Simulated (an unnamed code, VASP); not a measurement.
# Cross-check of Al (Al(100) film of 2 layers) between VASP and the unnamed code

One calculation is typed for both programs; each brings its own data sets. How far apart do they land? The cell is taken from a series of runs on this material, whose earlier steps may have relaxed, scaled, displaced or heated it; both programs get it as it stands.

Calculated with the unnamed code; plane waves, with VASP 6.6.1 beside it; PBE.

## 1. Starting point

The cell holds 2 atoms: 2 Al. Cell: a = 2.722 Å, b = 2.722 Å, c = 27.850 Å, α = 90.0°, β = 90.0°, γ = 90.0°. It derives from Al. Vacuum lies along c.

## 2. VASP: zone-centre phonons, PBE

Second derivatives magnify differences that forces hide, and they need a tight electronic threshold.

Lines of VASP's logs that name or quote its potential files are left out.

INCAR

```
SYSTEM = Al
PREC = Accurate
ENCUT = 500
EDIFF = 1E-08
NELM = 120
ISMEAR = 1
SIGMA = 0.2
LREAL = .FALSE.
ALGO = Normal
GGA = PE
NBANDS = 9
LORBIT = 11
LWAVE = .FALSE.
LCHARG = .FALSE.
ISIF = 2
IBRION = 8
LASPH = .TRUE.
GGA_COMPAT = .FALSE.
NELMDL = -8
```

POSCAR

```
Al
1.0
    2.7215031953      0.0000000000      0.0000000000
    0.0000000000      2.7215031953      0.0000000000
    0.0000000000      0.0000000000     27.8499997520
Al
2
Direct
    0.0000000000      0.0000000000      0.1954931533
    0.5000000000      0.5000000000      0.2721908724
```

KPOINTS

```
Automatic mesh
0
Gamma
9 9 1
0 0 0
```

Potentials, in the order of the species: Al (PBE family, release 64).

The run is started by

```console
$ mpirun -np 1 vasp_std
```

Numbers of over 12 decimals in the logs are rounded to 6 here.

Log:

```text
[banner, memory and clock lines left out]
running    1 mpi-ranks, on    1 nodes
 distrk:  each k-point on    1 cores,    1 groups
 distr:  one band on    1 cores,    1 groups

 POSCAR found type information on POSCAR Al
 POSCAR found :  1 types and       2 ions
 LDA part: xc-table for (Slater+PW92), standard interpolation
 POSCAR, INCAR and KPOINTS ok, starting setup
 FFT: planning ... GRIDC
 FFT: planning ... GRID_SOFT
 FFT: planning ... GRID
 WAVECAR not read
 entering main loop
       N       E                     dE             d eps       ncg     rms          rms(c)
DAV:   1     0.171299006609E+02    0.17130E+02   -0.19480E+03   270   0.420E+02
DAV:   2    -0.657282747425E+01   -0.23703E+02   -0.21349E+02   384   0.603E+01
DAV:   3    -0.695582109853E+01   -0.38299E+00   -0.38289E+00   384   0.105E+01
DAV:   4    -0.696173093447E+01   -0.59098E-02   -0.59089E-02   420   0.153E+00
DAV:   5    -0.696193057773E+01   -0.19964E-03   -0.19964E-03   403   0.214E-01
DAV:   6    -0.696194180039E+01   -0.11223E-04   -0.11223E-04   454   0.480E-02
DAV:   7    -0.696194304247E+01   -0.12421E-05   -0.12420E-05   435   0.109E-02
DAV:   8    -0.696194311048E+01   -0.68010E-07   -0.67815E-07   455   0.194E-03    0.207E+00
DAV:   9    -0.665558631920E+01    0.30636E+00   -0.56364E-01   280   0.225E+00    0.115E+00
DAV:  10    -0.656281842538E+01    0.92768E-01   -0.54348E-01   339   0.222E+00    0.378E-01
DAV:  11    -0.657461101447E+01   -0.11793E-01   -0.23162E-01   316   0.160E+00    0.374E-01
DAV:  12    -0.655387835358E+01    0.20733E-01   -0.50941E-02   353   0.764E-01    0.121E-01
DAV:  13    -0.655070509576E+01    0.31733E-02   -0.82349E-03   319   0.324E-01    0.616E-02
DAV:  14    -0.655032185673E+01    0.38324E-03   -0.14755E-03   363   0.157E-01    0.283E-02
[...]
DAV:  20    -0.655179794349E+01   -0.20748E-04   -0.50006E-06   332   0.729E-03    0.175E-03
DAV:  21    -0.655181625712E+01   -0.18314E-04   -0.13409E-06   355   0.366E-03    0.892E-04
DAV:  22    -0.655182146433E+01   -0.52072E-05   -0.63437E-07   383   0.239E-03    0.281E-04
DAV:  23    -0.655182352819E+01   -0.20639E-05   -0.79461E-08   325   0.995E-04    0.220E-04
DAV:  24    -0.655182392992E+01   -0.40173E-06   -0.11195E-08   353   0.379E-04    0.499E-05
DAV:  25    -0.655182406627E+01   -0.13635E-06   -0.50314E-09   288   0.235E-04    0.234E-05
DAV:  26    -0.655182409037E+01   -0.24100E-07   -0.27546E-10   311   0.794E-05    0.160E-05
DAV:  27    -0.655182409512E+01   -0.47528E-08   -0.75759E-11   288   0.342E-05
   1 F= -.65518241E+01 E0= -.65499891E+01  d E =-.550492E-02
 Linear response reoptimize wavefunctions to high precision
DAV:   1    -0.655182409508E+01    0.45247E-10    0.58569E-12   313   0.140E-05
 Linear response DOF=           2
 Linear response progress:
  Degree of freedom:   1/  2
       N       E                     dE             d eps       ncg     rms          rms(c)
RMM:   1    -0.346359953891E-02   -0.34636E-02   -0.15031E-03   878   0.283E-01
RMM:   2    -0.347108637089E-02   -0.74868E-05   -0.99745E-05   719   0.632E-02    0.347E-02
RMM:   3    -0.344085132239E-02    0.30235E-04   -0.90344E-06   708   0.200E-02    0.215E-02
RMM:   4    -0.344119419271E-02   -0.34287E-06   -0.58303E-06   810   0.164E-02    0.142E-03
RMM:   5    -0.344289470521E-02   -0.17005E-05   -0.32311E-07   783   0.354E-03    0.846E-04
RMM:   6    -0.344328353770E-02   -0.38883E-06   -0.36441E-08   771   0.101E-03    0.229E-04
RMM:   7    -0.344338954035E-02   -0.10600E-06   -0.57016E-09   815   0.351E-04    0.146E-04
RMM:   8    -0.344338942134E-02    0.11900E-09   -0.14090E-09   808   0.101E-04    0.829E-05
 first order change of Fermi-energy  -0.64582E-04
 force on displaced ion       1 direction 1 :  -0.971   0.000   0.000
 Linear response progress:
  Degree of freedom:   2/  2
       N       E                     dE             d eps       ncg     rms          rms(c)
RMM:   1    -0.187600481440E-01   -0.18760E-01    0.15290E-02   606   0.576E-01
RMM:   2    -0.186888222389E-01    0.71226E-04   -0.10161E-03   472   0.156E-01    0.635E-02
RMM:   3    -0.188792831370E-01   -0.19046E-03   -0.32989E-04   521   0.722E-02    0.243E-02
RMM:   4    -0.189473079974E-01   -0.68025E-04   -0.37925E-05   531   0.265E-02    0.130E-02
RMM:   5    -0.189727982728E-01   -0.25490E-04   -0.53365E-06   517   0.106E-02    0.685E-03
RMM:   6    -0.189609804233E-01    0.11818E-04   -0.13260E-06   512   0.680E-03    0.830E-04
RMM:   7    -0.189626963623E-01   -0.17159E-05   -0.11625E-07   548   0.174E-03    0.828E-04
RMM:   8    -0.189644351485E-01   -0.17388E-05   -0.39379E-08   517   0.706E-04    0.196E-04
RMM:   9    -0.189654102384E-01   -0.97509E-06   -0.15945E-08   531   0.321E-04    0.135E-04
RMM:  10    -0.189672400661E-01   -0.18298E-05   -0.82519E-08   542   0.612E-04    0.145E-04
RMM:  11    -0.189671964001E-01    0.43666E-07   -0.12538E-08   566   0.204E-04    0.856E-05
RMM:  12    -0.189673021714E-01   -0.10577E-06   -0.19596E-08   549   0.234E-04    0.297E-05
RMM:  13    -0.189673700035E-01   -0.67832E-07   -0.97856E-09   565   0.114E-04    0.232E-05
RMM:  14    -0.189673805171E-01   -0.10514E-07   -0.11415E-08   548   0.136E-04    0.109E-05
RMM:  15    -0.189673638284E-01    0.16689E-07   -0.90486E-09   569   0.838E-05    0.683E-06
RMM:  16    -0.189673448015E-01    0.19027E-07   -0.88867E-09   548   0.856E-05    0.333E-06
RMM:  17    -0.189673495784E-01   -0.47769E-08   -0.85359E-09   548   0.711E-05    0.213E-06
 first order change of Fermi-energy   0.18577E+00
 force on displaced ion       1 direction 3 :  -0.000  -0.000  -1.408
 Linear response finished
```

Parts of OUTCAR (step 2):

```text
ion  position               nearest neighbor table
   1  0.000  0.000  0.195-   2 2.88   2 2.88   2 2.88   2 2.88
   2  0.500  0.500  0.272-   1 2.88   1 2.88   1 2.88   1 2.88

  LATTYP: Found a simple tetragonal cell.
 ALAT       =     2.7215031953
 C/A-ratio  =    10.2333151032

 Subroutine GETGRP returns: Found 16 space group operations
 (whereof  8 operations were pure point group operations)

The static configuration has the point symmetry C_4v.
 The point group associated with its full space group is D_4h.

 Found     15 irreducible k-points:

   k-points           NKPTS =     15   k-points in BZ     NKDIM =     15   number of bands    NBANDS=      9

   dimension x,y,z NGX =    20 NGY =   20 NGZ =  210
   dimension x,y,z NGXF=    40 NGYF=   40 NGZF=  420

   ENCUT  =  500.0 eV  36.75 Ry    6.06 a.u.   4.96  4.96 50.78*2*pi/ulx,y,z

   NELECT =       6.0000    total number of electrons

 k-points in reciprocal lattice and weights: Automatic mesh
   0.00000000  0.00000000  0.00000000       0.012
   0.11111111  0.00000000  0.00000000       0.049
   0.22222222  0.00000000  0.00000000       0.049
   0.33333333  0.00000000  0.00000000       0.049
   0.44444444  0.00000000  0.00000000       0.049
   0.11111111  0.11111111  0.00000000       0.049
   0.22222222  0.11111111  0.00000000       0.099
   0.33333333  0.11111111  0.00000000       0.099
   0.44444444  0.11111111  0.00000000       0.099
[...]
0.44444444  0.33333333  0.00000000       0.099
   0.44444444  0.44444444  0.00000000       0.049

 average (electrostatic) potential at core
       1 -82.7250       2 -82.7250

  Total        0.2778210      0.2778210     -0.0311122      0.0000000      0.0000000      0.0000000
  in kB        2.1579072      2.1579072     -0.2416568      0.0000000      0.0000000      0.0000000
  external PRESSURE =       1.3580525 kB  Pullay stress =       0.0000000 kB

  energy-cutoff  :      500.00
  volume of cell :      206.27
      direct lattice vectors                 reciprocal lattice vectors
     2.721503195  0.000000000  0.000000000     0.367443993  0.000000000  0.000000000
     0.000000000  2.721503195  0.000000000     0.000000000  0.367443993  0.000000000
     0.000000000  0.000000000 27.849999752     0.000000000  0.000000000  0.035906643

 POSITION                                       TOTAL-FORCE (eV/Angst)
 -----------------------------------------------------------------------------------
      0.00000      0.00000      5.44448        -0.000000      0.000000      0.013886
      1.36075      1.36075      7.58052         0.000000      0.000000     -0.013886
 -----------------------------------------------------------------------------------
    total drift:                               -0.000000      0.000000     -0.000009

 Eigenvectors and eigenvalues of the dynamical matrix
 ----------------------------------------------------

   1 f  =    5.051102 THz    31.737007 2PiTHz  168.486611 cm-1    20.889668 meV
             X         Y         Z           dx          dy          dz
      0.000000  0.000000  5.444484     0.000000    0.000000   -0.707107
      1.360752  1.360752  7.580516     0.000000    0.000000    0.707107

   2 f  =    4.193107 THz    26.346067 2PiTHz  139.866990 cm-1    17.341289 meV
             X         Y         Z           dx          dy          dz
      0.000000  0.000000  5.444484    -0.707107    0.000000    0.000000
      1.360752  1.360752  7.580516     0.707107    0.000000    0.000000

   3 f  =    4.193107 THz    26.346067 2PiTHz  139.866990 cm-1    17.341289 meV
             X         Y         Z           dx          dy          dz
      0.000000  0.000000  5.444484     0.000000   -0.707107   -0.000000
      1.360752  1.360752  7.580516     0.000000    0.707107    0.000000

   4 f  =    0.000000 THz     0.000000 2PiTHz    0.000000 cm-1     0.000000 meV
             X         Y         Z           dx          dy          dz
      0.000000  0.000000  5.444484     0.707107    0.000000    0.000000
      1.360752  1.360752  7.580516     0.707107    0.000000    0.000000

   5 f  =    0.000000 THz     0.000000 2PiTHz    0.000000 cm-1     0.000000 meV
             X         Y         Z           dx          dy          dz
      0.000000  0.000000  5.444484     0.000000    0.707107    0.000000
      1.360752  1.360752  7.580516     0.000000    0.707107    0.000000

   6 f  =    0.000000 THz     0.000000 2PiTHz    0.000000 cm-1     0.000000 meV
             X         Y         Z           dx          dy          dz
      0.000000  0.000000  5.444484     0.000000   -0.000000    0.707107
      1.360752  1.360752  7.580516     0.000000    0.000000    0.707107

 ELASTIC MODULI CONTR FROM IONIC RELAXATION (kBar)
 Direction    XX          YY          ZZ          XY          YZ          ZX
 --------------------------------------------------------------------------------
 XX         -33.1337    -33.1337    -40.8497      0.0000      0.0000      0.0000
 YY         -33.1337    -33.1337    -40.8497      0.0000      0.0000      0.0000
 ZZ         -40.8497    -40.8497    -50.3626      0.0000      0.0000      0.0000
 XY           0.0000      0.0000      0.0000      0.0000      0.0000      0.0000
 YZ           0.0000      0.0000      0.0000      0.0000    -22.5907      0.0000
 ZX           0.0000      0.0000      0.0000      0.0000      0.0000    -35.1376
 --------------------------------------------------------------------------------
```

(Continued in part 2 of 2.)

[Lines on the potential files, build, host, timing and source positions are cut from VASP's logs without a mark.]

[Logs are printed without paths, hosts, clocks, repeated set-up lines and the standing remarks that a program may print on its own settings, such as how far it seeks lower states.]

[Hosts, paths, dates, database ids (printed as entryN), source tags and the programs' standing remarks are cut or masked in the printed files.]

[VASP runs that did not converge can be left out without a line of their own.]
